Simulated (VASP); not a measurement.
Calculation: PBEsol GGA, VASP's PBE PAW potentials (set 64) (plane waves; VASP).

Gaps are without spin-orbit coupling.

```
Item                                                   Value
---------------------------------------------  -------------
volume per atom                                31.04 Å³/atom
band gap (over mesh and band path)                   0.16 eV
smallest direct gap (over mesh and band path)        0.16 eV
Hill bulk modulus                                   46.5 GPa
Hill shear modulus                                  13.5 GPa
```

Q: Which relaxed crystal gives these values?
A) Cd2TeSe, P3m1 (156)
B) HgI2, Cmc2_1 (36)
C) GaS, R-3m (166)
D) LiNbO3, R-3c (167)

A: A, Cd2TeSe, P3m1 (156)
